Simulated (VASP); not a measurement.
Data:

```yaml
crystal:
  lattice:
    - [0.00000, 2.26059, 2.26059]
    - [2.26059, 0.00000, 2.26059]
    - [2.26059, 2.26059, 0.00000]
  atoms:
    - { symbol: B, position: [0.00000, 0.00000, 0.00000] }
    - { symbol: P, position: [0.25000, 0.25000, 0.25000] }
```

Computed with MS2 meta-GGA, VASP's PBE PAW potentials (set 64) (plane waves; VASP 6.6.1). Settings: 520 eV cut-off, 11×11×11 Γ-centred mesh, tetrahedra with Blöchl corrections, potentials B P.

Problem. The job: BP (zinc blende), 2 atoms, MS2, static run, 520 eV, 11×11×11 Γ-centred mesh, plus the bands along high-symmetry lines (six segments of 10 k-points each). Roughly how much core time does it take on a busy server core?

Solution. About 60 core-seconds (one run on a shared machine, a rough figure). It had 56 irreducible k-points, 8 bands, up to 632 plane waves and 26 electronic steps.

The compound is BP in the zinc blende structure. It was relaxed first.
